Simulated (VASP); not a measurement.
VASP runs on RuAl (CsCl type) share one base input (PBE GGA, plane waves, VASP's PBE PAW potentials (set 64)) and change the settings named in each case.

KPOINTS:
```
Regular mesh
0
gamma
11 11 11
```

INCAR:
```
SYSTEM = RuAl
PREC = Accurate; ENCUT = 400; LREAL = F
LASPH = T
EDIFF = 1E-6; NELM = 100; ALGO = Normal
LMAXMIX = 4
ISMEAR = 1; SIGMA = 0.1
GGA = PE
ISIF = 2
LWAVE = F; LCHARG = F
```

POSCAR:
```
RuAl
1.0
  3.0298780000   0.0000000000   0.0000000000
  0.0000000000   2.9250070000   0.0000000000
  0.0000000000   0.0000000000   2.9161720000
Al Ru
1 1
Cart
  1.5149390000   1.4625035000   1.4580860000
  0.0953502607   0.0000000000   0.0000000000
```

POTCAR, in this order: Al Ru_pv (PBE.64 set). Program: vasp_std.

```
change                                           E(σ→0) (eV/atom)  pressure (GPa)  largest force (eV/Å)
-----------------------------------------------  ----------------  --------------  --------------------
base run                                                  -7.0760           11.25                 0.892
ENCUT = 520, POTCAR Al Ru (PBE.64 set)                    -7.0771           11.95                 0.896
ENCUT = 520, POTCAR Al_GW Ru_pv (PBE.64 set)              -7.0837               ?                 0.890
ENCUT = 800, POTCAR Al_sv_GW Ru_pv (PBE.64 set)           -7.0903               ?                 0.890
ENCUT = 520, POTCAR Al Ru_sv (PBE.64 set)                 -7.1000           11.41                 0.884
ENCUT = 520                                               -7.0772           11.73                 0.891
ENCUT = 800                                               -7.0774           11.78                 0.890
```

Question: Some entries are withheld; supply them.

Answer: 
- ENCUT = 800, POTCAR Al_sv_GW Ru_pv (PBE.64 set), pressure (GPa): 11.43
- ENCUT = 520, POTCAR Al_GW Ru_pv (PBE.64 set), pressure (GPa): 11.58

Energies of different potentials or functionals have different zeros.  The base run's pressure lies -0.53 GPa from that at 800 eV (Pulay error).

Left out are runs that ran out of time, are held back, or changed the cell or the kind of run, fixed moments of cells without a moment, rows past the twelfth, gaps on odd meshes, pressures of charged cells and columns that move by less than the noise.

The compound is RuAl in the CsCl type structure. The cell was not relaxed at this level, it is distorted from the ideal structure. The electron count is odd and the run is not spin-polarised, which forces a metal.
